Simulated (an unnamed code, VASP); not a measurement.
# Cross-check of Te2Pd between VASP and the unnamed code, part 2 of 2

Aim: how closely do two programs agree when they are given the same cell, functional and k mesh? The cell is taken from a series of runs on this material, whose earlier steps may have relaxed, scaled, displaced or heated it; both programs get it as it stands.

VASP 6.6.1 and the unnamed code.

So far: The starting structure; VASP: zone-centre phonons, LDA.

**3. The unnamed code: zone-centre phonons, LDA**

Level of this step: the unnamed code beside VASP: Kohn-Sham DFT, plane waves, LDA (unnamed code).

The unnamed code runs on its PAW soft_1 files.

The same cell, functional (in two slightly different forms), mesh and smearing now go to the unnamed code, which takes its cutoff from its data sets.

The input, input.yaml:

```yaml
crystal:
  lattice:
    - [3.7128754435, 0.0, 0.0]
    - [-1.8564377217, 3.2479236921, 0.0]
    - [0.0, 0.0, 31.0]
  atoms:
    - { symbol: Pd, position: [0.3345192074, 0.6690384149, 0.3225806452] }
    - { symbol: Te, position: [0.6660737296, 0.3321474592, 0.3729860913] }
    - { symbol: Te, position: [0.6660737296, 0.3321474592, 0.272175199] }
  periodic: [true, true, false]
kpoints:
  mp_grid: { grid: [15, 15, 1] }
hamiltonian:
  xc: lda
  pseudopotentials: { kind: paw, paw: { folder: soft_1 }, xc_functional: pbe }
scf:
  occupations: { method: methfessel_paxton, width: 0.2 }
output:
  eigenvalues: true
phonons:
  method: dfpt
```

The run is started by

```sh
$ dft run input.yaml --threads 4 --pin off --max-ram 16384MiB --backend cpu --events-out ev --progress --plain --runs-dir out
```

Numbers of over 12 decimals in the logs are rounded to 6 here.

The program printed:

```text
Warning: crystal.symmetry: narrowed to the stabiliser of the run's FFT grids — unitary ops 4 → 2. A phonons.method: dfpt run fills in the rows of the dynamical matrix that it does not solve by its symmetry operations, which is exact only for operations that map its FFT grids onto themselves: filled in by any other, the frequencies could depend on the order in which like atoms are typed, or, by more than the grids' own error, on where the crystal sits among the grids' points. Excluded: 2 operations. The run can therefore solve more perturbations, solve them on more k-points, or both, and cost more. [rest of the remark cut]
Engine: dft, aarch64-unknown-linux-gnu
Pseudopotentials: kind: paw
Pseudopotential: Pd, paw, valence charge 18, recommended cutoff 420 eV (normal), soft_1/Pd.paw
Pseudopotential: Te, paw, valence charge 16, recommended cutoff 420 eV (normal), soft_1/Te.paw
Functional definition: SPW92
  exchange = slater_x
  correlation = pw_c
Crystal: 3 atoms, lattice volume = 373.833 Å³
Basis set: ecut = 420 eV, 7367 PW (Γ), exchange–correlation on 54×54×432 points (8 copies of the dense FFT grid, shifted against one another)
Bands: 30, of which v1, the nominal top of the filled ones, is band 25 counted from 1 (24 counted from 0)
Symmetry: 4 space group operations
k-points: 64 of 225 (irreducible under 2 space group operations, time reversal used)
Non-local potential: Pd, projectors of the file, l = 0: 2, l = 1: 2, l = 2: 2, l = 3: 1
Non-local potential: Te, projectors of the file, l = 0: 2, l = 1: 2, l = 2: 2, l = 3: 1
PAW form: soft (Blöchl's): semilocal exchange-correlation on the pseudo side does not see the compensation charge
PAW frozen core: Pd, regenerated for the run's functional, and the local potential with it (the file was generated under x = pbe(κ = 0.804, μ = 0.219515), c = pbe(β = 0.066725))
PAW frozen core: Te, regenerated for the run's functional, and the local potential with it (the file was generated under x = pbe(κ = 0.804, μ = 0.219515), c = pbe(β = 0.066725))
PAW one-centre angular grid: Pd, 590 points (default); XC on 64 Gauss nodes
PAW one-centre angular grid: Te, 590 points (default); XC on 64 Gauss nodes
Initial density: superposition of atomic densities (neutral atoms: chi_scale 0, normalization atom)
Initial wavefunctions: pseudopotential atomic-orbital guess
Functional: x = slater, c = lda
SCF iter   1: F=—  HF=-20502.263135 eV  |F-HF|=—  |Δ(HF+E_count)|=         —  Δρ=6.18e-2  dr2=2.21e1  ethr=3.10e-3  ⟨swp⟩=16.6  Hψ=14365  notcnv=0
preconditioner: auto → LDOS  [metal: Δε(μ)=0.072 eV  Ē_g=7.881 eV  σ=0.200 eV  W_gap=0.30  n_scr=28 (ndim 8)  ℏωp=9.0 eV  f_vac=0.763  D(μ)=2.80/eV (n_scr^D=10)  β→1.0]
SCF iter   2: F=—  HF=-20499.867731 eV  |F-HF|=—  |Δ(HF+E_count)|=    2.40e0  S|Δr|=    0.00e0  Δρ=1.76e-2  dr2=2.27e0  ethr=3.10e-3  ⟨swp⟩=4.0  Hψ=5405  notcnv=0  defer=2
SCF iter   3: F=—  HF=-20499.656155 eV  |F-HF|=—  |Δ(HF+E_count)|=   2.12e-1  S|Δr|=    0.00e0  Δρ=2.00e-2  dr2=1.50e0  ethr=3.10e-3  ⟨swp⟩=4.2  Hψ=5494  notcnv=0  defer=7
SCF iter   4: F=—  HF=-20499.284294 eV  |F-HF|=—  |Δ(HF+E_count)|=   3.72e-1  S|Δr|=    0.00e0  Δρ=2.83e-3  dr2=9.42e-2  ethr=3.01e-3  ⟨swp⟩=4.0  Hψ=4649  notcnv=0  defer=7
SCF iter   5: F=—  HF=-20499.273697 eV  |F-HF|=—  |Δ(HF+E_count)|=   1.06e-2  S|Δr|=    0.00e0  Δρ=7.31e-4  dr2=4.22e-3  ethr=1.88e-4  ⟨swp⟩=3.0  Hψ=4112  notcnv=0  defer=8
SCF iter   6: F=—  HF=-20499.274750 eV  |F-HF|=—  |Δ(HF+E_count)|=   1.05e-3  S|Δr|=    0.00e0  Δρ=2.14e-4  dr2=3.92e-4  ethr=8.43e-6  ⟨swp⟩=3.1  Hψ=3344  notcnv=0  defer=8
SCF iter   7: F=—  HF=-20499.274801 eV  |F-HF|=—  |Δ(HF+E_count)|=   5.12e-5  S|Δr|=    0.00e0  Δρ=4.79e-5  dr2=2.11e-5  ethr=7.84e-7  ⟨swp⟩=3.2  Hψ=3619  notcnv=0  defer=8
SCF iter   8: F=—  HF=-20499.274803 eV  |F-HF|=—  |Δ(HF+E_count)|=   1.29e-6  S|Δr|=    0.00e0  Δρ=1.97e-5  dr2=2.86e-6  ethr=4.22e-8  ⟨swp⟩=3.3  Hψ=3882  notcnv=0  defer=8
SCF iter   9: F=—  HF=-20499.274878 eV  |F-HF|=—  |Δ(HF+E_count)|=   7.56e-5  S|Δr|=    0.00e0  Δρ=1.06e-5  dr2=6.22e-7  ethr=5.72e-9  ⟨swp⟩=3.7  Hψ=4193  notcnv=0  defer=8
SCF iter  10: F=—  HF=-20499.274878 eV  |F-HF|=—  |Δ(HF+E_count)|=   1.45e-7  S|Δr|=    0.00e0  Δρ=3.10e-6  dr2=5.05e-8  ethr=1.24e-9  ⟨swp⟩=3.0  Hψ=3863  notcnv=0  defer=8
SCF iter  11: F=—  HF=-20499.274878 eV  |F-HF|=—  |Δ(HF+E_count)|=   1.08e-7  S|Δr|=    0.00e0  Δρ=8.29e-7  dr2=2.89e-9  ethr=1.01e-10  ⟨swp⟩=4.0  Hψ=4471  notcnv=0  defer=8
SCF iter  12: F=—  HF=-20499.274878 eV  |F-HF|=—  |Δ(HF+E_count)|=   1.77e-8  S|Δr|=    0.00e0  Δρ=3.02e-7  dr2=2.98e-10  ethr=5.77e-12  ⟨swp⟩=3.5  Hψ=4309  notcnv=0  defer=8
SCF iter  13: F=—  HF=-20499.274878 eV  |F-HF|=—  |Δ(HF+E_count)|=  6.26e-10  S|Δr|=    0.00e0  Δρ=9.25e-8  dr2=3.71e-11  ethr=1.00e-12  ⟨swp⟩=3.1  Hψ=4181  notcnv=0  defer=8
SCF iter  14: F=-20499.274878 eV  HF=-20499.274878 eV  |F-HF|=4.37e-11  |Δ(HF+E_count)|=  5.53e-10  S|Δr|=    0.00e0  Δρ=1.54e-8  dr2=8.67e-13  ethr=1.00e-12  ⟨swp⟩=18.5  Hψ=15780  notcnv=0
SCF 1 converged in 14 iterations: F = -20499.274878 eV  dr2 = 8.67e-13
  greatest PAW one-centre occupation: 0.999 electrons in one spin orbital (limit 2), on the Te atom at site 2 (counted from 0), in its partial waves of l = 2
DFPT response loops at Γ: preconditioner auto → none (partly filled bands, converged f_vac=0.765); β = 0.50; Broyden in place of MSR1
SCF converged after 14 iterations
Stability not checked: this state was not tested for a lower state beside it, because cold or Methfessel-Paxton smearing, or corrected tetrahedra, fill the levels in a way that the test cannot read (fill_not_monotonic; see scf.lower_state_search)
Free energy (F): -20499.274878 eV
Harris-Foulkes:  -20499.274878 eV  (|F-HF|=4.37e-11)
Internal energy: -20499.266887 eV  (E = F + TS)
E sigma→0 (E₀):  -20499.272880 eV
Entropy (-TS):   -0.007991 eV (-2.664 meV/atom)
Fermi energy:    -4.539488 eV
Step filling:    the computed levels leave a gap of 0.0055 eV = 0.0 smearing widths at the electron count; against every level under it full and every level over it empty, smearing changes F+E_penalty+E_count by -5.434 meV and its σ→0 estimate by -3.436 meV
--- Per-component energies (eV) ---
  E_band       = -1557.477789
  E_kinetic    = 797.255926
  E_local      = -121872.699047  (includes V_loc(G=0)·N_el)
  E_nonlocal   = 518.060517
  E_hartree    = 60301.978632
  E_xc         = -382.706149
  E_vxc        = -381.289399  (∫ρ·V_xc dr)
  E_paw        = -12719.130488  (= ΣΔE_a)
  E_vpaw       = -1222.763491  (= ΣTr[D̂ρ^β])
  E_aug_tail   = 0.000341  (compensation charges beyond the density's cutoff)
  E_ewald      = 52855.935362
  E_core_change = 2.038019  (= ΣΔE_core)
  E_smearing   = -0.007991  (= −TS)
  E_closure    = -0.000000  (closes the sum)
  Σ components = -20499.274878   (vs F -20499.274878, Δ=0.00e0)
--- Band table (eV; the first three rows and the last of 64) ---
  k-point 0: bands = [... 21 lower, -7.1977, -5.8994, -3.3166, -3.2219, -3.1332, -3.1035, -0.9640 (-0.9644°), -0.3780, ... 1 higher]
  k-point 1: bands = [... 21 lower, -7.2189, -5.8258, -3.6985, -3.4345, -3.3590, -3.1040, -0.8278 (-0.8283°), -0.3100, ... 1 higher]
  k-point 2: bands = [... 21 lower, -7.2943, -5.6536, -4.4727, -4.0897, -3.7167, -3.1062, -0.6007 (-0.6013°), -0.1211, ... 1 higher]
  k-point 63: bands = [... 21 lower, -7.8852, -6.9450, -6.7988, -5.9303, -4.4469, -3.3559, -0.5879, 1.1420, ... 1 higher]
  ° read free of the cell's end (the report's vacuum.weakly_bound_levels)
--- Phonons (Γ-DFPT): 9 representative perturbations + reference, on 64 of 225 k-points (Σ response iterations 41) ---
  ASR residual: 4.882e-5 → 0.000e0 eV/Å²; symmetrization residual: 3.240e-5 eV/Å²
  The last average, over the group as it would stand without the narrowing to the FFT grids, took up to 1.365e-5 eV/Å² of the zone centre's force constants
  ASR residual per site (eV/Å²): 4.88e-5 3.40e-5 3.08e-5
  Γ frequencies (cm⁻¹): 0.00 0.00 0.00 97.27 97.75 144.64 157.65 159.39 159.80
  non-analytic LO–TO correction: not included (Born effective charges unavailable; polar crystals: no LO–TO splitting at Γ)
```

Run time: 4.5 min. Hardware: 4 threads of Arm Neoverse V1, shared host; peak memory 2.2 GiB.

In the SCF lines HF is the Harris–Foulkes energy and dr2 the Hartree energy of the density residual, in eV; the loop may stop once dr2 is under the threshold and the program's other checks hold. Hψ counts applications of the Hamiltonian.

**4. Differences**

Known differences besides the potentials themselves: the unnamed code cuts the interaction across the vacuum, VASP repeats the sheet without a dipole correction; the data sets hold 50 valence electrons in the unnamed code (on its PAW soft_1 files) and 22 in VASP; the cutoff is 420 eV in the unnamed code and 500 eV in VASP; VASP's log shows a relativistic correction to its local exchange, the unnamed code's none. Total energies have different zeros and are not compared.

The two programs side by side:

| quantity | unnamed code | VASP | difference |
| --- | --- | --- | --- |
| optical mode 1 (cm⁻¹) | 97.3 | 97.5 | -0.20 % |
| optical mode 2 (cm⁻¹) | 97.8 | 98.0 | -0.21 % |
| optical mode 3 (cm⁻¹) | 144.6 | 145.8 | -0.81 % |
| optical mode 4 (cm⁻¹) | 157.7 | 158.0 | -0.22 % |
| optical mode 5 (cm⁻¹) | 159.4 | 159.8 | -0.24 % |
| optical mode 6 (cm⁻¹) | 159.8 | 160.3 | -0.32 % |

Modes are paired by rising frequency, not by their patterns, so a pair may set unlike modes beside each other; they are those without the splitting of longitudinal modes. Where the cell holds vacuum, a pressure given here is an average over it and none of the material.

**5. Results**

```json
{"r.m.s. difference of the optical zone-centre modes, each program's sorted by frequency (zone-centre phonons, LDA)": "0.58 cm⁻¹", "difference in optical mode 3 (zone-centre phonons, LDA)": "-0.8 %"}
```

In words: The r.m.s. difference of the optical zone-centre modes, each program's sorted by frequency is 0.58 cm⁻¹ (zone-centre phonons, LDA). The data sets hold unlike numbers of valence electrons (50 in the unnamed code and 22 in VASP), so part of the differences may come from the potentials. Among the rows given in per cent, the largest difference of the zone-centre phonons, LDA pair is in optical mode 3, -0.8 %. How closely two codes agree says nothing of how well the functional describes the real material.

[Lines on the potential files, build, host, timing and source positions are cut from VASP's logs without a mark.]

[Logs are printed without paths, hosts, clocks, repeated set-up lines and the standing remarks that a program may print on its own settings, such as how far it seeks lower states.]

[Hosts, paths, dates, database ids (printed as entryN), source tags and the programs' standing remarks are cut or masked in the printed files.]

[VASP runs that did not converge can be left out without a line of their own.]
